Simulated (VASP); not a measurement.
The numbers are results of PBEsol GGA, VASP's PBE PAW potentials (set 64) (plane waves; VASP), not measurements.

VASP input:

### POSCAR
```
BeO
1
    1.3500000000    -2.3382690000     0.0000000000
    1.3500000000     2.3382690000     0.0000000000
    0.0000000000     0.0000000000     4.3800000000
Be O
2 2
Direct
  0.6666670000   0.3333330000   0.5000000000
  0.3333330000   0.6666670000   0.0000000000
  0.6666670000   0.3333330000   0.8780000000
  0.3333330000   0.6666670000   0.3780000000
```

### INCAR
```
SYSTEM = BeO
PREC = Accurate; ENCUT = 520; LREAL = .FALSE.
LASPH = .TRUE.
EDIFF = 1E-6; NELM = 100; ALGO = Normal
ISMEAR = 0; SIGMA = 0.05
GGA = PS
IBRION = 2; NSW = 60; ISIF = 3
EDIFFG = -0.02
LWAVE = .FALSE.; LCHARG = .FALSE.
```

File KPOINTS:
```
K-points
0
G
 8 8 5
0 0 0
```

POTCAR, in this order: Be O (PBE.64 set). Program: vasp_std.

### Question
Predict the energy per atom (σ→0), volume per atom.

### Answer

The energy per atom (σ→0) is -7.413 eV/atom and the volume per atom is 6.88 Å³/atom.

File OSZICAR:
```
...
   1 F= -.29651173E+02 E0= -.29651173E+02  d E =-.296512E+02
       N       E                     dE             d eps       ncg     rms          rms(c)
DAV:   1    -0.296535910343E+02   -0.24176E-02   -0.40862E-02   772   0.227E+00    0.346E-01
DAV:   2    -0.296514293239E+02    0.21617E-02   -0.73508E-03   796   0.865E-01    0.524E-02
DAV:   3    -0.296514133042E+02    0.16020E-04   -0.28341E-04   888   0.166E-01    0.196E-02
DAV:   4    -0.296514011789E+02    0.12125E-04   -0.19609E-05   876   0.466E-02    0.782E-03
DAV:   5    -0.296514002592E+02    0.91966E-06   -0.35909E-06   828   0.180E-02
   2 F= -.29651400E+02 E0= -.29651400E+02  d E =-.227059E-03
```

The compound is BeO in the wurtzite structure. This run relaxes it. Symmetry was kept, so distortions that lower it aren't found.
